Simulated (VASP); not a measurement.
Computed with PBE GGA, VASP's PBE PAW potentials (set 64) (plane waves; VASP).

A VASP calculation is set up with these files.

File KPOINTS:
```
Regular mesh
0
G
 6 5 4
```

### INCAR
```
SYSTEM = FeS2
PREC = Accurate; ENCUT = 400; LREAL = .FALSE.
LASPH = .TRUE.
EDIFF = 1E-6; NELM = 100; ALGO = Normal
LMAXMIX = 4
ISMEAR = 0; SIGMA = 0.05
GGA = PE
MAGMOM = 2*4.0 4*0.0
ISPIN = 2
IBRION = 2; NSW = 60; ISIF = 3
EDIFFG = -0.02
LWAVE = .FALSE.; LCHARG = .FALSE.; LORBIT = 10
```

POSCAR:
```
FeS2
1
    3.3922650429     0.0000000000     0.0000000000
    0.0000000000     4.4433511697     0.0000000000
    0.0000000000     0.0000000000     5.4159444310
Fe S
2 4
Direct
  1.0000000000   0.0000000000   0.0000000000
  0.5000000000   0.5000000000   0.5000000000
  1.0000000000   0.2055300519   0.3754977269
  0.5000000000   0.7055300519   0.1245022731
  0.5000000000   0.2944699481   0.8754977269
  1.0000000000   0.7944699481   0.6245022731
```

POTCAR, in this order: Fe S (PBE.64 set). Program: vasp_std.

**Question.** What will the output report for the number of irreducible k-points (NKPTS), number of bands (NBANDS), largest plane-wave count, number of space-group operations, FFT grid (NGX, NGY, NGZ)?

**Answer.** 
The number of irreducible k-points (NKPTS) comes out as 36, the number of bands (NBANDS) comes out as 28 and the largest plane-wave count is 1498. The number of space-group operations is 8. The FFT grid (NGX, NGY, NGZ) is 24 × 30 × 36.

The compound is FeS2 in the marcasite structure. This run relaxes it. Symmetry was kept, so distortions that lower it aren't found. The start is the result of an earlier pass.
